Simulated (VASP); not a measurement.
An input for the unnamed code (written as the equivalent of a VASP run, and not itself run):

Unnamed-code input:
```yaml
crystal:
  lattice:
    - [1.9857828, 1.1464925, 6.6047863]
    - [-1.9857828, 1.1464925, 6.6047863]
    - [0.0000000, -2.2929849, 6.6047863]
  atoms:
    - { symbol: Na, position: [0.0000000, 0.0000000, 0.0000000] }
    - { symbol: Y, position: [0.5000000, 0.5000000, 0.5000000] }
    - { symbol: S, position: [0.2429919, 0.2429919, 0.2429919] }
    - { symbol: S, position: [0.7570081, 0.7570081, 0.7570081] }
kpoints:
  mp_grid: { grid: [6, 6, 6] }
hamiltonian:
  xc: r2scan
  pseudopotentials: { kind: paw }
scf:
  occupations: { method: gaussian, width: 0.05 }
  max_iter: 100
relax:
  max_steps: 60
  f_tol: 0.02
  cell: {}
output: { forces: true, stress: true, eigenvalues: true }
```

Question: Write the VASP files for the same calculation (r2SCAN).

Answer: One answer among several that fit: 
POSCAR:
```
NaYS2
1
    1.9857827922     1.1464924578     6.6047863022
   -1.9857827922     1.1464924578     6.6047863022
    0.0000000000    -2.2929849155     6.6047863022
Na Y S
1 1 2
Direct
  0.0000000000   0.0000000000   0.0000000000
  0.5000000000   0.5000000000   0.5000000000
  0.2429918504   0.2429918504   0.2429918504
  0.7570081496   0.7570081496   0.7570081496
```

INCAR:
```
SYSTEM = NaYS2
PREC = Accurate
ENCUT = 400
EDIFF = 1E-6
NELM = 100
ALGO = Normal
LREAL = .FALSE.
LASPH = .TRUE.
ISMEAR = 0
SIGMA = 0.05
METAGGA = R2SCAN
LMIXTAU = .TRUE.
LMAXMIX = 4
LWAVE = .FALSE.
LCHARG = .FALSE.
IBRION = 2
ISIF = 3
NSW = 60
EDIFFG = -0.02
```

### KPOINTS
```
Automatic mesh
0
Gamma
6 6 6
0 0 0
```

POTCAR, in this order: Na_pv Y_sv S (PBE.64 set). Program: vasp_std.

What does not carry over: each code has its own PAW files, so the cut-off isn't converted (ENCUT is set for VASP's; basis.ecutwfc is left out, and the unnamed code then takes the one that its files recommend); the unnamed code stops its SCF on the density residual and VASP on the energy change (EDIFF).

The structure comes from a computed database's NaYS2 entry (R-3m); how it stands against other phases isn't given here. It was relaxed first. The start is the result of an earlier pass.
